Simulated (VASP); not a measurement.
CdTeO3:

```
Cd Te O
1.0
     2.38575    1.37741    5.13441
    -2.38575    1.37741    5.13441
     0.00000   -2.75483    5.13441
Cd Te O
1 1 3
Direct
  0.00000 0.00000 0.00000
  0.50000 0.50000 0.50000
  0.50000 0.50000 0.00000
  0.00000 0.50000 0.50000
  0.50000 0.00000 0.50000
```

The cell was built by a generator and needn't be a form met in nature.

| Property | Result |
| --- | --- |
| Program | VASP 6.6.1 |
| Task | relaxation of cell and atoms |
| Functional | PBE |
| Potentials or basis | VASP PAW PBE potentials, release 64 (Cd, Te, O) |
| Cutoff | 520 eV |
| k mesh | 4 × 4 × 4 |
| Occupations | gaussian, width 0.15 eV |
| Spin | no spin polarisation |

At the start: pressure -8.4 GPa; volume 20.25 Å³/atom.

Task: How do energy, volume and symmetry change on relaxing?

Result: Over 16 steps the energy falls by 1236.5 meV/atom and the volume is 14.32 Å³/atom (-29.3 %); space group R-3m (No. 166, to 0.05 Å).

Step by step:
| step | energy change (eV) | largest force (eV/Å) | pressure (GPa) | volume (Å³) |
| --- | --- | --- | --- | --- |
| 1 | 0.0000 | 0.0000 | -8.42 | 101.24 |
| 2 | -0.8943 | 0.0000 | -2.22 | 86.31 |
| 3 | -1.1114 | 0.0000 | 4.46 | 79.23 |
| 4 | -1.8405 | 0.0000 | 4.43 | 76.13 |
| 5 | -4.5075 | 0.0000 | 22.71 | 63.27 |
| 6 | 409.2393 | 0.0000 | 3234.31 | 19.47 |
| 7 | 19.5919 | 0.0000 | 65.43 | 62.85 |
| 8 | -3.9439 | 0.0000 | 14.26 | 67.68 |
| 9 | -4.8859 | 0.0000 | 10.89 | 67.70 |
| 10 | -5.1708 | 0.0000 | 8.68 | 68.06 |
| 11 | -5.4536 | 0.0000 | 6.68 | 69.10 |
| 12 | -5.8588 | 0.0000 | 2.47 | 71.04 |
| 13 | -6.1400 | 0.0000 | -4.39 | 74.33 |
| 14 | -6.1406 | 0.0000 | -3.99 | 74.01 |
| 15 | -6.1767 | 0.0000 | -1.12 | 72.38 |
| 16 | -6.1823 | 0.0000 | 0.26 | 71.61 |

Final structure:
```
CELL_PARAMETERS angstrom
2.85082 1.64592 2.54359
-2.85082 1.64592 2.54359
0.00000 -3.29184 2.54359
ATOMIC_POSITIONS crystal
Cd 0.00000 0.00000 0.00000
Te 0.50000 0.50000 0.50000
O 0.50000 0.50000 0.00000
O 0.00000 0.50000 0.50000
O 0.50000 0.00000 0.50000
```

Caveat: the k mesh is coarse (spacing up to 0.39 Å⁻¹), so the values aren't converged; the volume moved by over 15 % at a fixed basis, so the end points are rough.

The PBE cell relaxation behind this (5 atoms in its input) took 8.6 min on one MPI rank of Intel Xeon Platinum 8259CL (Skylake/Cascade Lake). Command: `mpirun -np 1 vasp_std > vasp.out`. The host was shared with other jobs.
